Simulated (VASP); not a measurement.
Energy against volume of NbN (rock salt). These are AM05 GGA, VASP's PBE PAW potentials (set 64) (plane waves; VASP) values and carry that method's errors. Settings: 520 eV cut-off, 14×14×14 Γ-centred mesh, first-order Methfessel-Paxton smearing of 0.10 eV, potentials Nb_sv N.

```
V (Å³/atom)  E (eV/atom)
-----------  -----------
10.120         -10.69827
10.433         -10.70933
10.746         -10.70061
11.059         -10.67508
```

### Question
Fit these four points and predict the energy of the run at 9.807 Å³/atom.

### Answer
A cubic in V^(−2/3), the third-order Birch-Murnaghan form, passes through the four points with V0 = 10.44 Å³/atom and B0 = 335 GPa, and gives -10.6640 eV/atom there. The run gave -10.6640 eV/atom, -0.0 meV/atom from the fit; all five points give B0 = 335 GPa.

The compound is NbN in the rock salt structure, the cubic δ form, which competes with hexagonal ones. It was relaxed first.
